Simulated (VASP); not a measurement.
Output of a VASP run:

**OSZICAR**
```
       N       E                     dE             d eps       ncg     rms          rms(c)
DAV:   1     0.187368213939E+03    0.18737E+03   -0.11108E+04  1123   0.153E+03
DAV:   2     0.516937926900E+01   -0.18220E+03   -0.17927E+03  1251   0.369E+02
DAV:   3    -0.131452502020E+02   -0.18315E+02   -0.17969E+02  1468   0.115E+02
DAV:   4    -0.136449967887E+02   -0.49975E+00   -0.49931E+00  1382   0.209E+01
DAV:   5    -0.136602112846E+02   -0.15214E-01   -0.15213E-01  1794   0.343E+00    0.875E+00
DAV:   6    -0.131813141643E+02    0.47890E+00   -0.11883E+00  1680   0.125E+01    0.635E+00
DAV:   7    -0.131560443762E+02    0.25270E-01   -0.30323E-01  1487   0.386E+00    0.202E+00
DAV:   8    -0.131554544538E+02    0.58992E-03   -0.28413E-02  1488   0.182E+00    0.664E-01
DAV:   9    -0.131558785743E+02   -0.42412E-03   -0.25423E-03  1435   0.409E-01    0.149E-01
DAV:  10    -0.131558708275E+02    0.77468E-05   -0.33427E-04  1639   0.159E-01    0.796E-02
DAV:  11    -0.131559251917E+02   -0.54364E-04   -0.81532E-05  1339   0.595E-02    0.183E-02
DAV:  12    -0.131559265063E+02   -0.13147E-05   -0.35730E-06  1550   0.151E-02    0.160E-02
DAV:  13    -0.131559285342E+02   -0.20279E-05   -0.42918E-06  1286   0.167E-02    0.365E-03
DAV:  14    -0.131559285235E+02    0.10788E-07   -0.11979E-07   870   0.282E-03
   1 F= -.13155929E+02 E0= -.13155929E+02  d E =-.182392E-10
```

**OUTCAR**
```
------------------------ aborting loop because EDIFF is reached ----------------------------------------
  FORCE on cell =-STRESS in cart. coord.  units (eV):
  Direction    XX          YY          ZZ          XY          YZ          ZX
  --------------------------------------------------------------------------------------
  Total        1.3827204      1.3827207      1.2538657      0.0000000      0.0000000      0.0000000
  in kB       32.5444210     32.5444267     29.5116302      0.0000000      0.0000000      0.0000000
  external PRESSURE =      31.5334926 kB  Pullay stress =       0.0000000 kB
  volume of cell :       68.07
      direct lattice vectors                 reciprocal lattice vectors
     1.825000000 -3.160993000  0.000000000     0.273972603 -0.158178142  0.000000000
     1.825000000  3.160993000  0.000000000     0.273972603  0.158178142  0.000000000
     0.000000000  0.000000000  5.900000000     0.000000000  0.000000000  0.169491525
  FREE ENERGIE OF THE ION-ELECTRON SYSTEM (eV)
  ---------------------------------------------------
  free  energy   TOTEN  =       -13.1559285235 eV

  energy  without entropy=      -13.1559285234  energy(sigma->0) =      -13.15592852
```
(Selected blocks of OUTCAR.)

**POSCAR**
```
SnS2
1
    1.8250000000    -3.1609930000     0.0000000000
    1.8250000000     3.1609930000     0.0000000000
    0.0000000000     0.0000000000     5.9000000000
Sn S
1 2
Direct
  0.0000000000   0.0000000000   0.0000000000
  0.3333330000   0.6666670000   0.2500000000
  0.6666670000   0.3333330000   0.7500000000
```

**Question.** Reconstruct the remaining input files.

**Answer.** Several could match; the one computed here: the input of the run itself, PBE GGA, plane waves, VASP's PBE PAW potentials (set 64).

**KPOINTS**
```
Automatic mesh
0
Monkhorst-Pack
6 6 3
0 0 0
```

INCAR:
```
SYSTEM = SnS2
PREC = Accurate; ENCUT = 400; LREAL = .False.
LASPH = .True.
EDIFF = 1E-6; NELM = 100; ALGO = Normal
LMAXMIX = 4
ISMEAR = 0; SIGMA = 0.05
GGA = PE
ISIF = 2
LWAVE = .False.; LCHARG = .False.
```

POTCAR, in this order: Sn_d S (PBE.64 set). Program: vasp_std.

The compound is SnS2 in the 1T layered structure. The cell was not relaxed at this level. The run is one of a series of settings (KPOINTS 6×6×3 Monkhorst-Pack mesh against the base run), some of them coarse on purpose.
